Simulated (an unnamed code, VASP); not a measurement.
# PtS2: VASP beside the unnamed code

Wanted: the spread between two codes on one cell, functional and k mesh. The cell is taken from a series of runs on this material, whose earlier steps may have relaxed, scaled, displaced or heated it; both programs get it as it stands.

Method: plane waves, with VASP 6.6.1 beside it; PBEsol, in the unnamed code.

## 1. The structure

The cell holds 3 atoms: 1 Pt and 2 S. Cell: a = 3.538 Å, b = 3.538 Å, c = 28.100 Å, α = 90.0°, β = 90.0°, γ = 120.0°. Vacuum lies along c.

## 2. The unnamed code: single point, PBEsol

The unnamed code runs on its PAW soft_1 files.

With cell and atoms fixed, the geometry can't cause a difference; cores, projectors, grids and the points listed under the comparison can.

input.yaml reads:

```yaml
crystal:
  lattice:
    - [3.5379929514, 0.0, 0.0]
    - [-1.7689964757, 3.0639917743, 0.0]
    - [0.0, 0.0, 28.1]
  atoms:
    - { symbol: Pt, position: [0.0, 0.0, 0.5] }
    - { symbol: S, position: [0.3333333333, 0.6666666667, 0.5432342629] }
    - { symbol: S, position: [0.6666666667, 0.3333333333, 0.4567657371] }
  periodic: [true, true, false]
kpoints:
  mp_grid: { grid: [18, 18, 1] }
hamiltonian:
  xc: pbesol
  pseudopotentials: { kind: paw, paw: { folder: soft_1 }, xc_functional: pbe }
scf:
  occupations: { method: fixed }
  n_extra_bands: 28
output:
  optics: { e_range: [0, 12], de: 0.05, sigma: 0.1 }
```

On the command line:

```console
$ dft run input.yaml --threads 8 --pin off --max-ram 17510MiB --backend cpu --events-out ev --progress --plain --runs-dir out
```

Numbers of over 12 decimals in the logs are rounded to 6 here.

What it wrote:

```text
scf.n_extra_bands = 28 over 15 filled bands (N_el = 30.0): the run solves 43 bands
Engine: dft, x86_64-unknown-linux-gnu
Pseudopotentials: kind: paw
Pseudopotential: Pt, paw, valence charge 18, recommended cutoff 420 eV (normal), soft_1/Pt.paw
Pseudopotential: S, paw, valence charge 6, recommended cutoff 420 eV (normal), soft_1/S.paw
Functional definition: PBEsol
  exchange = pbesol_x
  correlation = pbesol_c
Crystal: 3 atoms, lattice volume = 304.615 Å³
Basis set: ecut = 420 eV, 5919 PW (Γ)
Bands: 43, of which v1, the nominal top of the filled ones, is band 15 counted from 1 (14 counted from 0)
Symmetry: 12 space group operations
Space group: P-3m1 (ITA 164), of the structure as read, at distance tolerance 6.7e-5 Å
k-points: 37 of 324
Non-local potential: Pt, projectors of the file, l = 0: 3, l = 1: 2, l = 2: 2, l = 3: 1
Non-local potential: S, projectors of the file, l = 0: 2, l = 1: 2, l = 2: 1
PAW form: soft (Blöchl's): semilocal exchange-correlation on the pseudo side does not see the compensation charge
PAW frozen core: Pt, regenerated for the run's functional, and the local potential with it (the file was generated under x = pbe(κ = 0.804, μ = 0.219515), c = pbe(β = 0.066725))
PAW frozen core: S, regenerated for the run's functional, and the local potential with it (the file was generated under x = pbe(κ = 0.804, μ = 0.219515), c = pbe(β = 0.066725))
PAW one-centre angular grid: Pt, 590 points (default); XC on 64 Gauss nodes
PAW one-centre angular grid: S, 110 points (default); XC on 64 Gauss nodes
Initial density: superposition of atomic densities (neutral atoms: chi_scale 0, normalization atom)
Initial wavefunctions: pseudopotential atomic-orbital guess
Functional: x = pbesol(κ = 0.804, μ = 0.123457), c = pbesol(β = 0.046)
SCF iter   1: F=—  HF=-14157.732985 eV  |F-HF|=—  |Δ(HF+E_count)|=         —  Δρ=4.30e-2  dr2=6.66e0  ethr=3.10e-3  ⟨swp⟩=7.4  Hψ=7251  notcnv=0  defer=956
preconditioner: auto → none  [insulator: Δε(μ)=1.794 eV  Ē_g=16.014 eV  n_scr=16 (ndim 8)  ℏωp=10.0 eV  f_vac=0.776  ε∞_Penn≈1.4]
SCF iter   2: F=—  HF=-14158.635965 eV  |F-HF|=—  |Δ(HF+E_count)|=   9.03e-1  Δρ=4.20e-2  dr2=1.08e1  ethr=3.10e-3  ⟨swp⟩=5.6  Hψ=3551  notcnv=0  defer=962
SCF iter   3: F=—  HF=-14156.466623 eV  |F-HF|=—  |Δ(HF+E_count)|=    2.17e0  Δρ=1.17e-2  dr2=4.08e-1  ethr=3.10e-3  ⟨swp⟩=5.2  Hψ=3195  notcnv=0  defer=961
SCF iter   4: F=—  HF=-14156.388389 eV  |F-HF|=—  |Δ(HF+E_count)|=   7.82e-2  Δρ=2.78e-3  dr2=2.56e-2  ethr=1.36e-3  ⟨swp⟩=3.5  Hψ=2360  notcnv=0  defer=962
SCF iter   5: F=—  HF=-14156.382248 eV  |F-HF|=—  |Δ(HF+E_count)|=   6.14e-3  Δρ=5.78e-4  dr2=1.49e-3  ethr=8.54e-5  ⟨swp⟩=3.6  Hψ=1790  notcnv=0  defer=962
SCF iter   6: F=—  HF=-14156.381980 eV  |F-HF|=—  |Δ(HF+E_count)|=   2.69e-4  Δρ=1.44e-4  dr2=1.98e-4  ethr=4.97e-6  ⟨swp⟩=3.8  Hψ=1928  notcnv=0  defer=962
SCF iter   7: F=—  HF=-14156.381930 eV  |F-HF|=—  |Δ(HF+E_count)|=   4.94e-5  Δρ=3.20e-5  dr2=5.41e-6  ethr=6.60e-7  ⟨swp⟩=3.0  Hψ=1333  notcnv=0  defer=962
SCF iter   8: F=—  HF=-14156.381929 eV  |F-HF|=—  |Δ(HF+E_count)|=   1.18e-6  Δρ=7.09e-6  dr2=1.89e-7  ethr=1.80e-8  ⟨swp⟩=3.4  Hψ=1798  notcnv=0  defer=962
SCF iter   9: F=—  HF=-14156.382042 eV  |F-HF|=—  |Δ(HF+E_count)|=   1.13e-4  Δρ=2.53e-6  dr2=2.19e-8  ethr=6.29e-10  ⟨swp⟩=3.1  Hψ=2282  notcnv=0  defer=961
SCF iter  10: F=—  HF=-14156.382042 eV  |F-HF|=—  |Δ(HF+E_count)|=   3.05e-9  Δρ=3.95e-7  dr2=6.09e-10  ethr=7.29e-11  ⟨swp⟩=3.4  Hψ=1672  notcnv=0  defer=961
SCF iter  11: F=—  HF=-14156.382042 eV  |F-HF|=—  |Δ(HF+E_count)|=  5.46e-11  Δρ=9.78e-8  dr2=2.98e-11  ethr=2.03e-12  ⟨swp⟩=3.1  Hψ=1659  notcnv=0  defer=961
SCF iter  12: F=-14156.382042 eV  HF=-14156.382042 eV  |F-HF|=7.28e-12  |Δ(HF+E_count)|=  2.73e-11  Δρ=3.48e-8  dr2=5.71e-12  ethr=1.00e-12  ⟨swp⟩=30.4  Hψ=23121  notcnv=0
SCF 1 converged in 12 iterations: F = -14156.382042 eV  dr2 = 5.71e-12
  greatest PAW one-centre occupation: 1.000 electrons in one spin orbital (limit 2), on the Pt atom at site 0 (counted from 0), in its partial waves of l = 0
Optics k sum: 0 of 37 k-points
Optics k sum: 2 of 37 k-points
[...]
Optics k sum: 37 of 37 k-points
NSCF: frozen V_eff on 1 k-points
NSCF: frozen V_eff on 1 k-points
[...]
SCF converged after 12 iterations
Free energy (F): -14156.382042 eV
Harris-Foulkes:  -14156.382042 eV  (|F-HF|=7.28e-12)
Internal energy: -14156.382042 eV  (E = F + TS)
E sigma→0 (E₀):  -14156.382042 eV
Fermi energy:    -6.347304 eV
--- Per-component energies (eV) ---
  E_band       = -811.020276
  E_kinetic    = 805.934153
  E_local      = -47240.379859  (includes V_loc(G=0)·N_el)
  E_nonlocal   = 275.607964
  E_hartree    = 23061.122832
  E_xc         = -406.391954
  E_vxc        = -435.199673  (∫ρ·V_xc dr)
  E_paw        = -10530.038082  (= ΣΔE_a)
  E_vpaw       = -339.229362  (= ΣTr[D̂ρ^β])
  E_aug_tail   = 0.001110  (compensation charges beyond the density's cutoff)
  E_ewald      = 19877.350865
  E_core_change = 0.410930  (= ΣΔE_core)
  E_smearing   = -0.000000  (= −TS)
  E_closure    = 0.000000  (closes the sum)
  Σ components = -14156.382042   (vs F -14156.382042, Δ=0.00e0)
--- Band table (eV; the first three rows and the last of 37) ---
  k-point 0: bands = [... 11 lower, -7.1430, -7.0684, -6.6405, -6.6405, -3.0331, -3.0331, -0.8467 (-0.8472°), -0.6557 (-0.6563°), ... 24 higher]
  k-point 1: bands = [... 11 lower, -7.3708, -7.0016, -6.6185, -6.5189, -3.2594, -3.0941, -0.7493 (-0.7500°), -0.5197 (-0.5210°), ... 24 higher]
  k-point 2: bands = [... 11 lower, -7.7688, -6.8272, -6.5774, -6.3919, -3.7648, -3.2420, -0.4929 (-0.4940°), -0.2707 (-0.2740°), ... 24 higher]
  k-point 36: bands = [... 11 lower, -8.9511, -8.7019, -7.0945, -7.0945, -4.1729, -4.1729, 0.6086, 2.6470, ... 24 higher]
  ° read free of the cell's end (the report's vacuum.weakly_bound_levels)
  °? not known for the slab's own: over its row's bound_up_to_ev there, or no deeper under its free states than its continued_xc_part_ev in size
```

The job ended after 9.4 s (8 threads of Intel Xeon Platinum 8581C at 2.10GHz (Emerald Rapids), shared host; peak memory 1.2 GiB).

In the SCF lines HF is the Harris–Foulkes energy and dr2 the Hartree energy of the density residual, in eV; the loop may stop once dr2 is under the threshold and the program's other checks hold. Hψ counts applications of the Hamiltonian.

## 3. VASP: single point, PBEsol

The same cell, functional and mesh now go to VASP, with its own data sets.

Lines of VASP's logs that name or quote its potential files are left out.

INCAR reads:

```
SYSTEM = PtS2
PREC = Accurate
ENCUT = 400
EDIFF = 1E-06
NELM = 120
ISMEAR = 0
SIGMA = 0.01
LREAL = .FALSE.
ALGO = Normal
GGA = PS
NBANDS = 17
LASPH = .TRUE.
LORBIT = 11
LWAVE = .FALSE.
LCHARG = .FALSE.
ISIF = 2
LDIPOL = .TRUE.
IDIPOL = 3
DIPOL = 0.5 0.5 0.5
LVHAR = .TRUE.
GGA_COMPAT = .FALSE.
EFERMI = MIDGAP
NELMDL = -8
KPAR = 2
```

POSCAR reads:

```
PtS2
1.0
    3.5379929514      0.0000000000      0.0000000000
   -1.7689964757      3.0639917743      0.0000000000
    0.0000000000      0.0000000000     28.1000000000
Pt S
1 2
Direct
    0.0000000000      0.0000000000      0.5000000000
    0.3333333333      0.6666666667      0.5432342629
    0.6666666667      0.3333333333      0.4567657371
```

KPOINTS reads:

```
Automatic mesh
0
Gamma
18 18 1
0 0 0
```

The projector-augmented-wave data sets are Pt and S (PBE family, release 64).

On the command line:

```console
$ mpirun -np 2 vasp_std
```

What it wrote:

```text
[banner, memory and clock lines left out]
running    2 mpi-ranks, on    1 nodes
 distrk:  each k-point on    1 cores,    2 groups
 distr:  one band on    1 cores,    1 groups

 POSCAR found type information on POSCAR PtS
 POSCAR found :  2 types and       3 ions
|                                                                             |
|               ----> ADVICE to this user running VASP <----                  |
|                                                                             |
|     You enforced a specific xc type in the INCAR file but a different       |
|     [... a line on the potential file left out ...]
|     I HOPE YOU KNOW WHAT YOU ARE DOING!                                     |
|                                                                             |

 LDA part: xc-table for (Slater+PW92), standard interpolation
 POSCAR, INCAR and KPOINTS ok, starting setup
 FFT: planning ... GRIDC
 FFT: planning ... GRID_SOFT
 FFT: planning ... GRID
 WAVECAR not read
 entering main loop
       N       E                     dE             d eps       ncg     rms          rms(c)
DAV:   1     0.166191884903E+03    0.16619E+03   -0.62956E+03  1258   0.748E+02
DAV:   2     0.266747165690E+00   -0.16593E+03   -0.15664E+03  2069   0.160E+02
DAV:   3    -0.179936463973E+02   -0.18260E+02   -0.18159E+02  1607   0.687E+01
DAV:   4    -0.183160348224E+02   -0.32239E+00   -0.32186E+00  1710   0.109E+01
DAV:   5    -0.183232017693E+02   -0.71669E-02   -0.71651E-02  1810   0.153E+00
DAV:   6    -0.183234774019E+02   -0.27563E-03   -0.27561E-03  1887   0.280E-01
DAV:   7    -0.183234858819E+02   -0.84800E-05   -0.84798E-05  1814   0.436E-02
DAV:   8    -0.183234863609E+02   -0.47892E-06   -0.47895E-06  1719   0.956E-03    0.184E+01
DAV:   9    -0.171803489231E+02    0.11431E+01   -0.73108E+00  1459   0.250E+01    0.114E+01
DAV:  10    -0.170232720540E+02    0.15708E+00   -0.20090E+00  1397   0.141E+01    0.439E+00
DAV:  11    -0.169430569889E+02    0.80215E-01   -0.16943E-01  1579   0.419E+00    0.969E-01
DAV:  12    -0.169384639576E+02    0.45930E-02   -0.34438E-02  1644   0.155E+00    0.282E-01
DAV:  13    -0.169386494451E+02   -0.18549E-03   -0.19346E-03  1601   0.304E-01    0.335E-01
DAV:  14    -0.169388841263E+02   -0.23468E-03   -0.79331E-04  1639   0.248E-01    0.392E-01
DAV:  15    -0.169392258400E+02   -0.34171E-03   -0.57467E-04  1635   0.186E-01    0.504E-01
DAV:  16    -0.169393150897E+02   -0.89250E-04   -0.11539E-04  1755   0.694E-02    0.589E-01
DAV:  17    -0.169393830782E+02   -0.67989E-04   -0.12974E-05  1762   0.189E-02    0.627E-01
DAV:  18    -0.169395535841E+02   -0.17051E-03   -0.44596E-05  1580   0.320E-02    0.724E-01
DAV:  19    -0.169397828425E+02   -0.22926E-03   -0.58641E-05  1763   0.381E-02    0.827E-01
DAV:  20    -0.169391942737E+02    0.58857E-03   -0.50025E-04  1674   0.110E-01    0.516E-01
DAV:  21    -0.169389312872E+02    0.26299E-03   -0.32540E-04  1631   0.896E-02    0.275E-01
DAV:  22    -0.169388485216E+02    0.82766E-04   -0.14924E-04  1640   0.607E-02    0.102E-01
DAV:  23    -0.169388400522E+02    0.84694E-05   -0.17105E-05  1730   0.215E-02    0.448E-02
DAV:  24    -0.169388400648E+02   -0.12659E-07   -0.12707E-06  1279   0.619E-03
   1 F= -.16938840E+02 E0= -.16938840E+02  d E =0.000000E+00
```

OUTCAR, selected parts (step 3):

```text
ion  position               nearest neighbor table
   1  0.000  0.000  0.500-   2 2.38   3 2.38   2 2.38   3 2.38   3 2.38   2 2.38
   2  0.333  0.667  0.543-   1 2.38   1 2.38   1 2.38
   3  0.667  0.333  0.457-   1 2.38   1 2.38   1 2.38

  LATTYP: Found a hexagonal cell.
 ALAT       =     3.5379929514
 C/A-ratio  =     7.9423561285

 Subroutine GETGRP returns: Found 12 space group operations
 (whereof 12 operations were pure point group operations)

The static configuration has the point symmetry D_3d.

 Found     37 irreducible k-points:

   k-points           NKPTS =     37   k-points in BZ     NKDIM =     37   number of bands    NBANDS=     17

   dimension x,y,z NGX =    24 NGY =   24 NGZ =  192
   dimension x,y,z NGXF=    48 NGYF=   48 NGZF=  384

   ENCUT  =  400.0 eV  29.40 Ry    5.42 a.u.   5.77  5.77 45.82*2*pi/ulx,y,z

   NELECT =      22.0000    total number of electrons

 k-points in reciprocal lattice and weights: Automatic mesh
   0.00000000  0.00000000  0.00000000       0.003
   0.05555556  0.00000000  0.00000000       0.019
   0.11111111  0.00000000  0.00000000       0.019
   0.16666667  0.00000000  0.00000000       0.019
   0.22222222  0.00000000  0.00000000       0.019
   0.27777778 -0.00000000  0.00000000       0.019
   0.33333333  0.00000000  0.00000000       0.019
   0.38888889  0.00000000  0.00000000       0.019
   0.44444444  0.00000000  0.00000000       0.019
[...]
0.33333333  0.27777778  0.00000000       0.037
   0.33333333  0.33333333  0.00000000       0.006

 dipolmoment           0.000000      0.000000     -0.000000 electrons x Angstroem

 average (electrostatic) potential at core
       1 -78.1630       2 -95.3363       3 -95.3363

 E-fermi :  -3.2525

 k-point     1 :       0.0000    0.0000    0.0000
  band No.  band energies     occupation
    ...
      7      -7.1539      2.00000
      8      -4.9476      2.00000
      9      -4.8600      2.00000
     10      -4.4326      2.00000
     11      -4.4326      2.00000
     12      -0.8281      0.00000
     13      -0.8281      0.00000
     14       1.3304      0.00000
     15       1.5559      0.00000
     16       2.0087      0.00000
    ...

 k-point     2 :       0.0556    0.0000    0.0000
  band No.  band energies     occupation
    ...
      7      -7.1883      2.00000
      8      -5.1724      2.00000
      9      -4.7935      2.00000
     10      -4.4106      2.00000
     11      -4.3136      2.00000
     12      -1.0542      0.00000
     13      -0.8890      0.00000
     14       1.4247      0.00000
     15       1.6745      0.00000
     16       2.1497      0.00000
    ...

 k-point     3 :       0.1111    0.0000    0.0000
  band No.  band energies     occupation
    ...
      7      -7.2753      2.00000
      8      -5.5680      2.00000
      9      -4.6202      2.00000
     10      -4.3694      2.00000
     11      -4.1879      2.00000
     12      -1.5592      0.00000
     13      -1.0368      0.00000
     14       1.6729      0.00000
     15       1.8947      0.00000
     16       2.4150      0.00000
    ...

  Total       -0.1668475     -0.1668475     -0.0652654     -0.0000000      0.0000000     -0.0000000
  in kB       -0.8775652     -0.8775652     -0.3432754     -0.0000000      0.0000000     -0.0000000
  external PRESSURE =      -0.6994686 kB  Pullay stress =       0.0000000 kB

  energy-cutoff  :      400.00
  volume of cell :      304.61
      direct lattice vectors                 reciprocal lattice vectors
     3.537992951  0.000000000  0.000000000     0.282646126  0.163185817  0.000000000
    -1.768996476  3.063991774  0.000000000     0.000000000  0.326371633  0.000000000
     0.000000000  0.000000000 28.100000000     0.000000000  0.000000000  0.035587189

 POSITION                                       TOTAL-FORCE (eV/Angst)
 -----------------------------------------------------------------------------------
      0.00000      0.00000     14.05000        -0.000000      0.000000      0.000000
     -0.00000      2.04266     15.26488         0.000000     -0.000000     -0.013015
      1.76900      1.02133     12.83512        -0.000000      0.000000      0.013015
 -----------------------------------------------------------------------------------
    total drift:                               -0.000000      0.000000      0.000000

  FREE ENERGIE OF THE ION-ELECTRON SYSTEM (eV)
  ---------------------------------------------------
  free  energy   TOTEN  =       -16.9388400648 eV

  energy  without entropy=      -16.9388400648  energy(sigma->0) =      -16.93884006

 vacuum level on the upper side and lower side of the slab         2.193         2.193

 total charge
# of ion       s       p       d       tot
------------------------------------------
    1        0.702   0.809   7.990   9.502
    2        1.352   2.268   0.000   3.620
    3        1.352   2.268   0.000   3.620
--------------------------------------------------
tot          3.406   5.345   7.990  16.741

[... 3 further parts left out ...]
```

## 4. Side by side

Known differences besides the potentials themselves: fixed occupations in the unnamed code, narrow Gaussian smearing in VASP; the unnamed code cuts the interaction across the vacuum, VASP repeats the sheet with a dipole correction (LDIPOL); the data sets hold 30 valence electrons in the unnamed code (on its PAW soft_1 files) and 22 in VASP; the cutoff is 420 eV in the unnamed code and 400 eV in VASP; the unnamed code makes its cores anew for this functional, VASP keeps those of its PBE data sets. Total energies have different zeros and are not compared.

The two programs side by side:

```
              quantity  unnamed  VASP  difference
gap on the k mesh (eV)   1.777  1.785      -0.008
```

A gap on the mesh is an upper bound, since the band edges may lie between its points; neither run holds spin-orbit coupling, which can move the band edges of a compound of Pt. VASP's last cycles still show a density residual of 4e-03, so its state may not be settled. Where the cell holds vacuum, a pressure given here is an average over it and none of the material.

## 5. Outcome

| Item | Value |
| --- | --- |
| difference in gap on the k mesh (single point, PBEsol) | -0.0082 eV |

**Reading.** The difference in gap on the k mesh is -0.0082 eV (single point, PBEsol), within the 0.08 eV picked in this series as the mark of a large difference. The data sets hold unlike numbers of valence electrons (30 in the unnamed code and 22 in VASP), so part of the differences may come from the potentials. Such differences can come from data sets, numerical settings and the points named under the comparisons, not from the functional's error against experiment.

[Lines on the potential files, build, host, timing and source positions are cut from VASP's logs without a mark.]

[Logs are printed without paths, hosts, clocks, repeated set-up lines and the standing remarks that a program may print on its own settings, such as how far it seeks lower states.]

[Hosts, paths, dates, database ids (printed as entryN), source tags and the programs' standing remarks are cut or masked in the printed files.]

[VASP runs that did not converge can be left out without a line of their own.]
